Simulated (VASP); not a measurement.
Consider the following.

```
CELL_PARAMETERS angstrom
     10.93707     0.00000     0.00000
      0.00000    10.93707     0.00000
      0.00000     0.00000    10.93707
ATOMIC_POSITIONS crystal
  Si 0.50000 0.00000 0.00000
  Si 0.62500 0.12500 0.12500
  Si 0.75000 0.25000 0.00000
  Si 0.87500 0.37500 0.12500
  Si 0.75000 0.00000 0.25000
  Si 0.87500 0.12500 0.37500
  Si 0.00000 0.00000 0.00000
  Si 0.12500 0.12500 0.12500
  Si 0.25000 0.25000 0.00000
  Si 0.37500 0.37500 0.12500
  Si 0.50000 0.50000 0.00000
  Si 0.62500 0.62500 0.12500
  Si 0.75000 0.75000 0.00000
  Si 0.87500 0.87500 0.12500
  Si 0.25000 0.00000 0.25000
  Si 0.37500 0.12500 0.37500
  Si 0.50000 0.25000 0.25000
  Si 0.62057 0.37168 0.37634
  Si 0.75000 0.50000 0.25000
  Si 0.87500 0.62500 0.37500
  Si 0.50000 0.00000 0.50000
  Si 0.62500 0.12500 0.62500
  Si 0.75000 0.25000 0.50000
  Si 0.87500 0.37500 0.62500
  Si 0.75000 0.00000 0.75000
  Si 0.87500 0.12500 0.87500
  Si 0.00000 0.50000 0.00000
  Si 0.12500 0.62500 0.12500
  Si 0.25000 0.75000 0.00000
  Si 0.37500 0.87500 0.12500
  Si 0.00000 0.25000 0.25000
  Si 0.12500 0.37500 0.37500
  Si 0.25000 0.50000 0.25000
  Si 0.37072 0.62222 0.37282
  Si 0.50000 0.75000 0.25000
  Si 0.62500 0.87500 0.37500
  Si 0.00000 0.00000 0.50000
  Si 0.12500 0.12500 0.62500
  Si 0.25000 0.25000 0.50000
  Si 0.37826 0.37049 0.62154
  Si 0.62763 0.62226 0.62447
  Si 0.75000 0.75000 0.50000
  Si 0.87500 0.87500 0.62500
  Si 0.25000 0.00000 0.75000
  Si 0.37500 0.12500 0.87500
  Si 0.50000 0.25000 0.75000
  Si 0.62500 0.37500 0.87500
  Si 0.75000 0.50000 0.75000
  Si 0.87500 0.62500 0.87500
  Si 0.00000 0.75000 0.25000
  Si 0.12500 0.87500 0.37500
  Si 0.00000 0.50000 0.50000
  Si 0.12500 0.62500 0.62500
  Si 0.25000 0.75000 0.50000
  Si 0.37500 0.87500 0.62500
  Si 0.00000 0.25000 0.75000
  Si 0.12500 0.37500 0.87500
  Si 0.25000 0.50000 0.75000
  Si 0.37500 0.62500 0.87500
  Si 0.50000 0.75000 0.75000
  Si 0.62500 0.87500 0.87500
  Si 0.00000 0.75000 0.75000
  Si 0.12500 0.87500 0.87500
  B  0.49807 0.50037 0.49645
```
Cell charge +1.

The numbers are results of PBE GGA, VASP's PBE PAW potentials (set 64) (plane waves; VASP), not measurements. Run with PREC = Normal, LREAL = Auto, ISYM = 0, NELECT = 254.0, EDIFF = 1E-5, 400 eV cut-off, 1×1×1 Γ-centred mesh, Gaussian smearing of 0.050 eV, potentials Si B.

At this cut-off the stress carries a Pulay error, which pulls relaxed volumes low. The cell is charged, with a uniform compensating background. The supercell is sampled at Γ alone, which is coarse: total energies, pressure and levels can be off, energies of defects by several tenths of an eV.

Question: The ions are relaxed. What does this cell relax into?

Answer: 
```
CELL_PARAMETERS angstrom
     10.93707     0.00000     0.00000
      0.00000    10.93707     0.00000
      0.00000     0.00000    10.93707
ATOMIC_POSITIONS crystal
  Si 0.50056 0.00053 0.99904
  Si 0.62358 0.12600 0.12748
  Si 0.75030 0.25083 0.99947
  Si 0.87248 0.37489 0.12732
  Si 0.75014 0.00046 0.24969
  Si 0.87211 0.12615 0.37633
  Si 0.00061 0.00060 0.99931
  Si 0.12440 0.12428 0.12566
  Si 0.25091 0.25080 0.99891
  Si 0.37419 0.37416 0.12643
  Si 0.50066 0.50049 0.99918
  Si 0.62402 0.62394 0.12702
  Si 0.75024 0.75008 0.99935
  Si 0.87433 0.87422 0.12561
  Si 0.25083 0.00008 0.24947
  Si 0.37421 0.12503 0.37551
  Si 0.50166 0.25504 0.25366
  Si 0.60946 0.38793 0.39001
  Si 0.74608 0.49876 0.25375
  Si 0.87293 0.62386 0.37583
  Si 0.50065 0.00061 0.49926
  Si 0.62438 0.12510 0.62570
  Si 0.74592 0.25524 0.49812
  Si 0.87334 0.37418 0.62561
  Si 0.75047 0.00014 0.74899
  Si 0.87429 0.12432 0.87550
  Si 0.00052 0.50049 0.99902
  Si 0.12608 0.62356 0.12730
  Si 0.25101 0.75006 0.99922
  Si 0.37496 0.87234 0.12715
  Si 0.00033 0.25077 0.24959
  Si 0.12522 0.37418 0.37562
  Si 0.25504 0.50166 0.25363
  Si 0.38780 0.60972 0.38973
  Si 0.49892 0.74610 0.25365
  Si 0.62396 0.87285 0.37587
  Si 0.00053 0.00068 0.49935
  Si 0.12632 0.12610 0.62483
  Si 0.25513 0.25492 0.50020
  Si 0.38871 0.38819 0.61104
  Si 0.60986 0.60958 0.61146
  Si 0.74621 0.74606 0.50080
  Si 0.87264 0.87228 0.62494
  Si 0.25107 0.00057 0.74885
  Si 0.37510 0.12619 0.87348
  Si 0.49965 0.25503 0.74465
  Si 0.62426 0.37425 0.87456
  Si 0.74598 0.50170 0.74443
  Si 0.87221 0.62362 0.87359
  Si 0.00056 0.75004 0.24960
  Si 0.12595 0.87226 0.37631
  Si 0.00070 0.50050 0.49928
  Si 0.12550 0.62403 0.62565
  Si 0.25518 0.74596 0.49790
  Si 0.37439 0.87307 0.62553
  Si 0.00087 0.25079 0.74887
  Si 0.12618 0.37502 0.87358
  Si 0.25534 0.49908 0.74456
  Si 0.37439 0.62399 0.87433
  Si 0.50206 0.74582 0.74441
  Si 0.62369 0.87213 0.87372
  Si 0.00058 0.75011 0.74898
  Si 0.12437 0.87424 0.87554
  B  0.50120 0.50137 0.49819
```
Cell charge +1.

Question: How much energy does the relaxation gain?

Answer: The energy (σ→0) changes by -22.2 meV/atom, in 13 ionic steps.

```json
[
 {"step": "1", "E(σ→0) (eV)": "-345.3293", "max force (eV/Å)": "2.368", "pressure (GPa)": "-1.21", "volume (Å³)": "1308.29"},
 {"step": "2", "E(σ→0) (eV)": "-346.0669", "max force (eV/Å)": "1.453", "pressure (GPa)": "-1.43", "volume (Å³)": "1308.29"},
 {"step": "3", "E(σ→0) (eV)": "-346.3762", "max force (eV/Å)": "1.007", "pressure (GPa)": "-1.57", "volume (Å³)": "1308.29"},
 {"step": "4", "E(σ→0) (eV)": "-346.6111", "max force (eV/Å)": "0.450", "pressure (GPa)": "-1.67", "volume (Å³)": "1308.29"},
 {"step": "5", "E(σ→0) (eV)": "-346.6280", "max force (eV/Å)": "0.428", "pressure (GPa)": "-1.69", "volume (Å³)": "1308.29"},
 {"step": "6", "E(σ→0) (eV)": "-346.7007", "max force (eV/Å)": "0.153", "pressure (GPa)": "-1.70", "volume (Å³)": "1308.29"},
 {"step": "7", "E(σ→0) (eV)": "-346.7046", "max force (eV/Å)": "0.149", "pressure (GPa)": "-1.70", "volume (Å³)": "1308.29"},
 {"step": "8", "E(σ→0) (eV)": "-346.7275", "max force (eV/Å)": "0.089", "pressure (GPa)": "-1.69", "volume (Å³)": "1308.29"},
 {"step": "9", "E(σ→0) (eV)": "-346.7335", "max force (eV/Å)": "0.099", "pressure (GPa)": "-1.69", "volume (Å³)": "1308.29"},
 {"step": "10", "E(σ→0) (eV)": "-346.7479", "max force (eV/Å)": "0.073", "pressure (GPa)": "-1.69", "volume (Å³)": "1308.29"},
 {"step": "11", "E(σ→0) (eV)": "-346.7475", "max force (eV/Å)": "0.069", "pressure (GPa)": "-1.69", "volume (Å³)": "1308.29"},
 {"step": "12", "E(σ→0) (eV)": "-346.7495", "max force (eV/Å)": "0.035", "pressure (GPa)": "-1.69", "volume (Å³)": "1308.29"},
 {"step": "13", "E(σ→0) (eV)": "-346.7496", "max force (eV/Å)": "0.030", "pressure (GPa)": "-1.69", "volume (Å³)": "1308.29"}
]
```

The cell is a supercell with a defect, built from Si (diamond): B_Si, charge +1. The run is not spin-polarised, so no state with unpaired spins was tried.
